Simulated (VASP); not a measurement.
A neutral Ag vacancy in Ag (fcc) against the size of the supercell and its k-mesh, ions relaxed at a fixed lattice constant. The reservoir is the same cell's perfect crystal. The numbers are results of PBE GGA, VASP's PBE PAW potentials (set 64) (plane waves; VASP 6.6.1), not measurements. The 1×1×1 rows sample a single k-point, far too few for a metal in cells of this size: their scatter and their negative formation energies are artefacts of the mesh.

Cells with an even electron count and no magnetic element ran without spin.

| perfect cell and k-mesh | host energy (eV/atom) | formation energy (eV) |
|---|---|---|
| 8 atoms, 1×1×1 | -0.8074 | 0.44 |
| 8 atoms, 6×6×6 | -2.7134 | 0.68 |
| 27 atoms, 1×1×1 | -3.0248 | 1.73 |
| 27 atoms, 4×4×4 | -2.7138 | 0.87 |
| 32 atoms, 1×1×1 | -2.4572 | -0.14 |
| 32 atoms, 3×3×3 | -2.7133 | 0.84 |
| 64 atoms, 1×1×1 | -2.5375 | -0.13 |
| 64 atoms, 3×3×3 | -2.7138 | 0.84 |
| 108 atoms, 1×1×1 | -2.5931 | 0.36 |
| 108 atoms, 2×2×2 | -2.7133 | (withheld) |
| 125 atoms, 1×1×1 | -2.8337 | 1.06 |

Complete the blank.

- 108 atoms, 2×2×2, formation energy (eV): 0.78

Runs of the series that failed, ran out of time, didn't relax or are held back are left out.

The cell is a supercell, built from Ag (fcc).
